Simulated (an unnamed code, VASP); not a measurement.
**W2C in two plane-wave programs**

One calculation is typed for both programs; each brings its own data sets. How far apart do they land? The cell is taken from a series of runs on this material, whose earlier steps may have relaxed, scaled, displaced or heated it; both programs get it as it stands.

Method: plane waves, with VASP 6.6.1 beside it; PBE, in the unnamed code.

### Step 1. The structure

The cell holds 3 atoms: 1 C and 2 W. Cell: a = 2.874 Å, b = 2.831 Å, c = 28.600 Å, α = 90.0°, β = 90.0°, γ = 120.5°. Vacuum lies along c.

### Step 2. VASP: zone-centre phonons, PBE

Second derivatives magnify differences that forces hide, and they need a tight electronic threshold.

Lines of VASP's logs that name or quote its potential files are left out.

INCAR reads:

```
SYSTEM = W2C
PREC = Accurate
ENCUT = 600
EDIFF = 1E-08
NELM = 120
ISMEAR = 1
SIGMA = 0.2
LREAL = .FALSE.
ALGO = Normal
GGA = PE
NBANDS = 14
LASPH = .TRUE.
LORBIT = 11
LWAVE = .FALSE.
LCHARG = .FALSE.
ISIF = 2
IBRION = 8
GGA_COMPAT = .FALSE.
NELMDL = -8
KPAR = 2
```

POSCAR reads:

```
W2C
1.0
    2.8739283236      0.0000000000      0.0000000000
   -1.4369641618      2.4391170381      0.0000000000
    0.0000000000      0.0000000000     28.6000000000
C W
1 2
Direct
    0.0000000000      0.0000000000      0.3496503497
    0.3371765828      0.6743531656      0.3966542501
    0.6628234172      0.3256468344      0.3026464493
```

KPOINTS reads:

```
Automatic mesh
0
Gamma
18 18 1
0 0 0
```

Potentials, in the order of the species: C and W (PBE family, release 64).

Run with:

```sh
mpirun -np 2 vasp_std
```

Numbers of over 12 decimals in the logs are rounded to 6 here.

Log:

```text
[banner, memory and clock lines left out]
running    2 mpi-ranks, on    1 nodes
 distrk:  each k-point on    1 cores,    2 groups
 distr:  one band on    1 cores,    1 groups

 POSCAR found type information on POSCAR C W
 POSCAR found :  2 types and       3 ions
 LDA part: xc-table for (Slater+PW92), standard interpolation
 POSCAR, INCAR and KPOINTS ok, starting setup
 FFT: planning ... GRIDC
 FFT: planning ... GRID_SOFT
 FFT: planning ... GRID
 WAVECAR not read
 entering main loop
       N       E                     dE             d eps       ncg     rms          rms(c)
DAV:   1     0.107458949144E+03    0.10746E+03   -0.56182E+03  2548   0.922E+02
DAV:   2    -0.228129778640E+02   -0.13027E+03   -0.12329E+03  4482   0.182E+02
DAV:   3    -0.362689107030E+02   -0.13456E+02   -0.13010E+02  3556   0.686E+01
DAV:   4    -0.367232943998E+02   -0.45438E+00   -0.44881E+00  3662   0.147E+01
DAV:   5    -0.367369603325E+02   -0.13666E-01   -0.13643E-01  3590   0.219E+00
DAV:   6    -0.367375637047E+02   -0.60337E-03   -0.60331E-03  3930   0.406E-01
DAV:   7    -0.367375732013E+02   -0.94966E-05   -0.94964E-05  3650   0.442E-02
DAV:   8    -0.367375734265E+02   -0.22516E-06   -0.22529E-06  3928   0.517E-03    0.371E+01
DAV:   9    -0.324535140454E+02    0.42841E+01   -0.18961E+01  3444   0.263E+01    0.131E+01
DAV:  10    -0.321768475919E+02    0.27667E+00   -0.18301E+00  2904   0.981E+00    0.682E+00
DAV:  11    -0.321274941060E+02    0.49353E-01   -0.23096E-01  3526   0.359E+00    0.858E-01
DAV:  12    -0.321198678877E+02    0.76262E-02   -0.32014E-02  3580   0.110E+00    0.281E-01
DAV:  13    -0.321188148400E+02    0.10530E-02   -0.49075E-03  3646   0.482E-01    0.102E-01
DAV:  14    -0.321186905415E+02    0.12430E-03   -0.22087E-04  3778   0.115E-01    0.590E-02
[...]
DAV:  21    -0.321190062204E+02   -0.12229E-04   -0.80383E-07  3304   0.242E-03    0.809E-04
DAV:  22    -0.321190137330E+02   -0.75126E-05   -0.26349E-07  3072   0.109E-03    0.673E-04
DAV:  23    -0.321190168973E+02   -0.31643E-05   -0.95376E-08  2950   0.798E-04    0.179E-04
DAV:  24    -0.321190182303E+02   -0.13330E-05   -0.33336E-08  2944   0.456E-04    0.980E-05
DAV:  25    -0.321190184481E+02   -0.21772E-06   -0.27072E-09  2678   0.161E-04    0.514E-05
DAV:  26    -0.321190186032E+02   -0.15516E-06   -0.29649E-09  2442   0.147E-04    0.315E-05
DAV:  27    -0.321190186430E+02   -0.39759E-07   -0.86247E-10  2348   0.853E-05    0.266E-05
DAV:  28    -0.321190186473E+02   -0.43588E-08   -0.84640E-11  2210   0.325E-05
   1 F= -.32119019E+02 E0= -.32118937E+02  d E =-.243619E-03
 Linear response reoptimize wavefunctions to high precision
DAV:   1    -0.321190186502E+02   -0.28742E-08   -0.51356E-11  2384   0.251E-05
DAV:   2    -0.321190186502E+02   -0.14552E-10    0.63387E-12  2096   0.109E-05
 Linear response DOF=           6
 Linear response progress:
  Degree of freedom:   1/  6
       N       E                     dE             d eps       ncg     rms          rms(c)
RMM:   1    -0.119810284297E+00   -0.11981E+00    0.64253E-02  6243   0.204E+00
RMM:   2    -0.118045753124E+00    0.17645E-02   -0.43675E-03  4114   0.526E-01    0.264E-01
RMM:   3    -0.118302381036E+00   -0.25663E-03   -0.89769E-04  4003   0.185E-01    0.141E-01
RMM:   4    -0.119411904213E+00   -0.11095E-02   -0.81156E-04  3910   0.162E-01    0.244E-02
RMM:   5    -0.119244638887E+00    0.16727E-03   -0.38269E-05  4188   0.421E-02    0.232E-03
RMM:   6    -0.119269316952E+00   -0.24678E-04   -0.29008E-06  4500   0.858E-03    0.133E-03
RMM:   7    -0.119254599536E+00    0.14717E-04   -0.23114E-07  4236   0.304E-03    0.399E-04
RMM:   8    -0.119259898657E+00   -0.52991E-05   -0.55009E-08  4404   0.106E-03    0.146E-04
RMM:   9    -0.119258722653E+00    0.11760E-05   -0.23762E-08  4468   0.357E-04    0.130E-05
RMM:  10    -0.119258744929E+00   -0.22276E-07   -0.22710E-08  4850   0.895E-05    0.736E-06
RMM:  11    -0.119258728490E+00    0.16439E-07    0.20760E-08  4551   0.288E-05    0.330E-06
RMM:  12    -0.119258761088E+00   -0.32598E-07   -0.44110E-09  4807   0.105E-05    0.924E-07
RMM:  13    -0.119258760146E+00    0.94235E-09   -0.55971E-09  3865   0.445E-06    0.191E-07
 first order change of Fermi-energy   0.18547E-03
 force on displaced ion       1 direction 1 : -14.742   0.000   0.000
 Linear response progress:
  Degree of freedom:   2/  6
       N       E                     dE             d eps       ncg     rms          rms(c)
RMM:   1    -0.119860159266E+00   -0.11986E+00    0.57009E-02  6205   0.202E+00
RMM:   2    -0.117823178215E+00    0.20370E-02   -0.42967E-03  4100   0.518E-01    0.257E-01
RMM:   3    -0.118114637157E+00   -0.29146E-03   -0.86286E-04  3996   0.180E-01    0.137E-01
RMM:   4    -0.119241446974E+00   -0.11268E-02   -0.79296E-04  3940   0.159E-01    0.289E-02
RMM:   5    -0.119208645901E+00    0.32801E-04   -0.50097E-05  4322   0.406E-02    0.231E-02
RMM:   6    -0.119068513702E+00    0.14013E-03   -0.15338E-05  3943   0.233E-02    0.355E-03
RMM:   7    -0.119085530767E+00   -0.17017E-04   -0.70550E-07  4323   0.538E-03    0.813E-04
RMM:   8    -0.119082405090E+00    0.31257E-05   -0.46078E-08  4404   0.121E-03    0.199E-04
RMM:   9    -0.119083129381E+00   -0.72429E-06   -0.32687E-09  4666   0.329E-04    0.759E-05
RMM:  10    -0.119083062679E+00    0.66702E-07    0.37304E-08  4517   0.104E-04    0.176E-05
RMM:  11    -0.119083187461E+00   -0.12478E-06   -0.14252E-08  4698   0.357E-05    0.662E-06
RMM:  12    -0.119083149984E+00    0.37477E-07   -0.72065E-09  4702   0.145E-05    0.220E-06
RMM:  13    -0.119083176636E+00   -0.26652E-07   -0.72411E-10  4621   0.779E-06    0.799E-07
RMM:  14    -0.119083170494E+00    0.61413E-08   -0.23405E-09  3964   0.454E-06    0.251E-07
 first order change of Fermi-energy   0.22832E-02
 force on displaced ion       1 direction 2 :   0.000 -14.481  -0.212
 Linear response progress:
  Degree of freedom:   3/  6
       N       E                     dE             d eps       ncg     rms          rms(c)
RMM:   1    -0.144270833018E+00   -0.14427E+00    0.18339E-01  6204   0.225E+00
RMM:   2    -0.147568923104E+00   -0.32981E-02   -0.52560E-03  4152   0.572E-01    0.619E-01
RMM:   3    -0.148662455328E+00   -0.10935E-02   -0.37091E-03  4203   0.336E-01    0.476E-01
RMM:   4    -0.151020611699E+00   -0.23582E-02   -0.57980E-03  4834   0.331E-01    0.280E-01
RMM:   5    -0.148189269447E+00    0.28313E-02   -0.21660E-03  4121   0.235E-01    0.266E-02
RMM:   6    -0.147968224935E+00    0.22104E-03   -0.97404E-05  4136   0.572E-02    0.116E-02
RMM:   7    -0.147940010713E+00    0.28214E-04   -0.53339E-06  4548   0.121E-02    0.303E-03
RMM:   8    -0.147928957309E+00    0.11053E-04   -0.24073E-07  4444   0.339E-03    0.793E-04
RMM:   9    -0.147925978917E+00    0.29784E-05   -0.20911E-08  4474   0.101E-03    0.246E-04
RMM:  10    -0.147927077376E+00   -0.10985E-05    0.14221E-07  4313   0.508E-04    0.194E-04
RMM:  11    -0.147926781155E+00    0.29622E-06   -0.16226E-07  4523   0.427E-04    0.102E-04
RMM:  12    -0.147926781388E+00   -0.23300E-09   -0.26725E-08  4662   0.239E-04    0.391E-05
 first order change of Fermi-energy  -0.11461E-03
 force on displaced ion       1 direction 3 :  -0.000  -0.213 -23.213
 Linear response progress:
  Degree of freedom:   4/  6
       N       E                     dE             d eps       ncg     rms          rms(c)
RMM:   1    -0.110255317157E+00   -0.11026E+00   -0.97799E-02  8118   0.196E+00
RMM:   2    -0.108113033474E+00    0.21423E-02   -0.31761E-03  7075   0.363E-01    0.198E-01
RMM:   3    -0.107067188692E+00    0.10458E-02   -0.51571E-04  7365   0.131E-01    0.118E-01
RMM:   4    -0.106492295780E+00    0.57489E-03   -0.59680E-04  7295   0.148E-01    0.197E-02
RMM:   5    -0.106509751433E+00   -0.17456E-04   -0.11786E-05  8156   0.195E-02    0.325E-03
RMM:   6    -0.106510790034E+00   -0.10386E-05   -0.11178E-06  7959   0.500E-03    0.217E-03
RMM:   7    -0.106510325928E+00    0.46411E-06   -0.27982E-07  7875   0.229E-03    0.684E-04
RMM:   8    -0.106508499247E+00    0.18267E-05   -0.21891E-08  7964   0.849E-04    0.176E-04
RMM:   9    -0.106507860449E+00    0.63880E-06   -0.11284E-08  8449   0.273E-04    0.525E-05
RMM:  10    -0.106507789620E+00    0.70830E-07   -0.21826E-08  8023   0.109E-04    0.163E-05
RMM:  11    -0.106507812085E+00   -0.22465E-07   -0.58911E-08  8599   0.297E-05    0.741E-06
RMM:  12    -0.106507831859E+00   -0.19774E-07   -0.15789E-08  7809   0.166E-05    0.120E-06
RMM:  13    -0.106507834947E+00   -0.30881E-08   -0.91827E-09  8386   0.741E-06    0.525E-07
 first order change of Fermi-energy  -0.74433E-03
 force on displaced ion       2 direction 1 :  -6.999   0.020  -0.002
 Linear response progress:
  Degree of freedom:   5/  6
       N       E                     dE             d eps       ncg     rms          rms(c)
RMM:   1    -0.110274137219E+00   -0.11027E+00   -0.98497E-02  4518   0.196E+00
RMM:   2    -0.108059003926E+00    0.22151E-02   -0.31813E-03  3924   0.363E-01    0.197E-01
RMM:   3    -0.106974072765E+00    0.10849E-02   -0.52816E-04  4067   0.133E-01    0.118E-01
RMM:   4    -0.106381032852E+00    0.59304E-03   -0.61431E-04  4023   0.150E-01    0.205E-02
RMM:   5    -0.106407302552E+00   -0.26270E-04   -0.24755E-05  4472   0.254E-02    0.173E-02
RMM:   6    -0.106395179087E+00    0.12123E-04   -0.98935E-06  4321   0.146E-02    0.216E-03
RMM:   7    -0.106395238754E+00   -0.59667E-07   -0.52222E-07  4390   0.330E-03    0.667E-04
RMM:   8    -0.106393216235E+00    0.20225E-05   -0.30049E-08  4475   0.924E-04    0.187E-04
RMM:   9    -0.106392580302E+00    0.63593E-06   -0.35507E-09  4524   0.315E-04    0.716E-05
RMM:  10    -0.106392456498E+00    0.12380E-06    0.16651E-09  4565   0.119E-04    0.190E-05
RMM:  11    -0.106392485207E+00   -0.28709E-07   -0.19489E-08  4745   0.388E-05    0.100E-05
RMM:  12    -0.106392515411E+00   -0.30204E-07   -0.13813E-08  4458   0.233E-05    0.392E-06
RMM:  13    -0.106392523563E+00   -0.81518E-08   -0.16918E-08  4632   0.143E-05    0.280E-06
 first order change of Fermi-energy  -0.10937E+00
 force on displaced ion       2 direction 2 :  -0.000  -7.123  -0.065
 Linear response progress:
  Degree of freedom:   6/  6
       N       E                     dE             d eps       ncg     rms          rms(c)
RMM:   1    -0.162188676220E+00   -0.16219E+00   -0.10319E-01  4519   0.192E+00
RMM:   2    -0.158458658673E+00    0.37300E-02   -0.39983E-03  4012   0.411E-01    0.521E-01
RMM:   3    -0.158184390608E+00    0.27427E-03   -0.67870E-04  4356   0.146E-01    0.303E-01
RMM:   4    -0.158201948993E+00   -0.17558E-04   -0.22887E-04  4058   0.110E-01    0.749E-02
RMM:   5    -0.158274080055E+00   -0.72131E-04   -0.81473E-05  4418   0.455E-02    0.295E-02
RMM:   6    -0.158223188092E+00    0.50892E-04   -0.31052E-05  4277   0.264E-02    0.102E-02
RMM:   7    -0.158192783784E+00    0.30404E-04   -0.40072E-06  4146   0.133E-02    0.154E-03
RMM:   8    -0.158192532837E+00    0.25095E-06   -0.20160E-07  4520   0.253E-03    0.637E-04
RMM:   9    -0.158191762930E+00    0.76991E-06   -0.13459E-08  4384   0.719E-04    0.279E-04
RMM:  10    -0.158191506597E+00    0.25633E-06   -0.13377E-09  4463   0.354E-04    0.765E-05
RMM:  11    -0.158191652135E+00   -0.14554E-06    0.27026E-08  4622   0.128E-04    0.422E-05
RMM:  12    -0.158192204505E+00   -0.55237E-06   -0.77990E-09  4558   0.148E-04    0.252E-05
RMM:  13    -0.158192368602E+00   -0.16410E-06   -0.12224E-08  4662   0.595E-05    0.240E-05
RMM:  14    -0.158192725761E+00   -0.35716E-06   -0.35256E-08  4758   0.840E-05    0.745E-06
RMM:  15    -0.158192752474E+00   -0.26713E-07   -0.29120E-08  4635   0.238E-05    0.465E-06
RMM:  16    -0.158192759764E+00   -0.72900E-08    0.46061E-09  4669   0.270E-05    0.300E-06
 first order change of Fermi-energy   0.40899E+00
 force on displaced ion       2 direction 3 :   0.000  -0.041 -15.833
 Linear response finished
```

From OUTCAR (step 2):

```text
ion  position               nearest neighbor table
   1  0.000  0.000  0.350-   2 2.12   3 2.12   3 2.12   2 2.12   3 2.12   2 2.12
   2  0.337  0.674  0.397-   1 2.12   1 2.12   1 2.12   3 3.12   3 3.16   3 3.16
   3  0.663  0.326  0.303-   1 2.12   1 2.12   1 2.12   2 3.12   2 3.16   2 3.16

  LATTYP: Found a base centered orthorhombic cell.
 ALAT       =     2.8739283236
 B/A-ratio  =     1.6974097914
 C/A-ratio  =     9.9515355916

 Subroutine GETGRP returns: Found  4 space group operations
 (whereof  2 operations were pure point group operations)

The static configuration has the point symmetry C_1h.
 The point group associated with its full space group is C_2h.

 Found     91 irreducible k-points:

   k-points           NKPTS =     91   k-points in BZ     NKDIM =     91   number of bands    NBANDS=     14

   dimension x,y,z NGX =    24 NGY =   24 NGZ =  240
   dimension x,y,z NGXF=    48 NGYF=   48 NGZF=  480

   ENCUT  =  600.0 eV  44.10 Ry    6.64 a.u.   5.74  5.65 57.12*2*pi/ulx,y,z

   NELECT =      16.0000    total number of electrons

 k-points in reciprocal lattice and weights: Automatic mesh
   0.00000000  0.00000000  0.00000000       0.003
   0.05555556 -0.00000000  0.00000000       0.012
   0.11111111 -0.00000000  0.00000000       0.012
   0.16666667 -0.00000000  0.00000000       0.012
   0.22222222  0.00000000  0.00000000       0.012
   0.27777778 -0.00000000  0.00000000       0.012
   0.33333333  0.00000000  0.00000000       0.012
   0.38888889  0.00000000  0.00000000       0.012
   0.44444444  0.00000000  0.00000000       0.012
[...]
0.11111111  0.44444444  0.00000000       0.006
   0.00000000  0.50000000  0.00000000       0.003

 average (electrostatic) potential at core
       1 -58.1047       2 -48.5536       3 -48.5536

  Total        0.4073325      1.7523697     -0.0529200      0.0000000      0.0035308      0.0000000
  in kB        3.2552553     14.0043100     -0.4229173      0.0000000      0.0282169      0.0000000
  external PRESSURE =       5.6122160 kB  Pullay stress =       0.0000000 kB

  energy-cutoff  :      600.00
  volume of cell :      200.48
      direct lattice vectors                 reciprocal lattice vectors
     2.873928324  0.000000000  0.000000000     0.347955790  0.204992213  0.000000000
    -1.436964162  2.439117038  0.000000000     0.000000000  0.409984426  0.000000000
     0.000000000  0.000000000 28.600000000     0.000000000  0.000000000  0.034965035

 POSITION                                       TOTAL-FORCE (eV/Angst)
 -----------------------------------------------------------------------------------
      0.00000      0.00000     10.00000         0.000000      0.000000      0.000000
     -0.00000      1.64483     11.34431         0.000000      0.001171     -0.010775
      1.43696      0.79429      8.65569         0.000000     -0.001171      0.010775
 -----------------------------------------------------------------------------------
    total drift:                                0.000000     -0.000000      0.000005

 Eigenvectors and eigenvalues of the dynamical matrix
 ----------------------------------------------------

   1 f  =   22.087826 THz   138.781904 2PiTHz  736.770568 cm-1    91.347867 meV
             X         Y         Z           dx          dy          dz
      0.000000  0.000000 10.000000     0.000000    0.023887    0.983766
     -0.000000  1.644826 11.344312    -0.000000   -0.003104   -0.125729
      1.436964  0.794291  8.655688    -0.000000   -0.003104   -0.125729

   2 f  =   17.600411 THz   110.586646 2PiTHz  587.086526 cm-1    72.789420 meV
             X         Y         Z           dx          dy          dz
      0.000000  0.000000 10.000000    -0.984058    0.000000   -0.000000
     -0.000000  1.644826 11.344312     0.125757    0.000000    0.000000
      1.436964  0.794291  8.655688     0.125757    0.000000   -0.000000

   3 f  =   17.440344 THz   109.580916 2PiTHz  581.747270 cm-1    72.127436 meV
             X         Y         Z           dx          dy          dz
      0.000000  0.000000 10.000000     0.000000    0.983772   -0.023867
     -0.000000  1.644826 11.344312    -0.000000   -0.125705    0.003184
      1.436964  0.794291  8.655688     0.000000   -0.125705    0.003184

   4 f  =    5.163831 THz    32.445304 2PiTHz  172.246845 cm-1    21.355877 meV
             X         Y         Z           dx          dy          dz
      0.000000  0.000000 10.000000     0.000000   -0.000000    0.000000
     -0.000000  1.644826 11.344312    -0.000000    0.000119    0.707107
      1.436964  0.794291  8.655688     0.000000   -0.000119   -0.707107

   5 f  =    3.052268 THz    19.177965 2PiTHz  101.812698 cm-1    12.623160 meV
             X         Y         Z           dx          dy          dz
      0.000000  0.000000 10.000000    -0.000000    0.000000    0.000000
     -0.000000  1.644826 11.344312     0.000000   -0.707107    0.000119
      1.436964  0.794291  8.655688    -0.000000    0.707107   -0.000119

   6 f  =    2.968025 THz    18.648648 2PiTHz   99.002644 cm-1    12.274758 meV
             X         Y         Z           dx          dy          dz
      0.000000  0.000000 10.000000    -0.000000   -0.000000   -0.000000
     -0.000000  1.644826 11.344312     0.707107    0.000000   -0.000000
      1.436964  0.794291  8.655688    -0.707107   -0.000000   -0.000000

   7 f/i=    0.000113 THz     0.000708 2PiTHz    0.003760 cm-1     0.000466 meV
             X         Y         Z           dx          dy          dz
      0.000000  0.000000 10.000000     0.177847    0.000000    0.000000
     -0.000000  1.644826 11.344312     0.695834    0.000000    0.000000
      1.436964  0.794291  8.655688     0.695834    0.000000    0.000000

   8 f/i=    0.001512 THz     0.009500 2PiTHz    0.050432 cm-1     0.006253 meV
             X         Y         Z           dx          dy          dz
      0.000000  0.000000 10.000000     0.000000   -0.173839    0.037570
     -0.000000  1.644826 11.344312     0.000000   -0.680073    0.147259
      1.436964  0.794291  8.655688     0.000000   -0.680073    0.147259

   9 f/i=    0.003318 THz     0.020847 2PiTHz    0.110671 cm-1     0.013721 meV
             X         Y         Z           dx          dy          dz
      0.000000  0.000000 10.000000    -0.000000    0.037452    0.173851
     -0.000000  1.644826 11.344312    -0.000000    0.147274    0.680071
      1.436964  0.794291  8.655688    -0.000000    0.147274    0.680071

 ELASTIC MODULI CONTR FROM IONIC RELAXATION (kBar)
 Direction    XX          YY          ZZ          XY          YZ          ZX
 --------------------------------------------------------------------------------
 XX        -303.0336   -165.9168   -366.5135     -0.0000     85.1046      0.0000
 YY        -165.9168   -296.4381   -368.1805     -0.0000    -79.8324      0.0000
 ZZ        -366.5135   -368.1805   -579.7664     -0.0000     -0.0744      0.0000
 XY          -0.0000     -0.0000     -0.0000    -53.2447      0.0000     80.6261
 YZ          85.1046    -79.8324     -0.0744      0.0000   -101.6472     -0.0000
 ZX           0.0000      0.0000      0.0000     80.6261     -0.0000   -122.0885
 --------------------------------------------------------------------------------
```

[end of part 1 of 2]

[Lines on the potential files, build, host, timing and source positions are cut from VASP's logs without a mark.]

[Logs are printed without paths, hosts, clocks, repeated set-up lines and the standing remarks that a program may print on its own settings, such as how far it seeks lower states.]

[Hosts, paths, dates, database ids (printed as entryN), source tags and the programs' standing remarks are cut or masked in the printed files.]

[VASP runs that did not converge can be left out without a line of their own.]
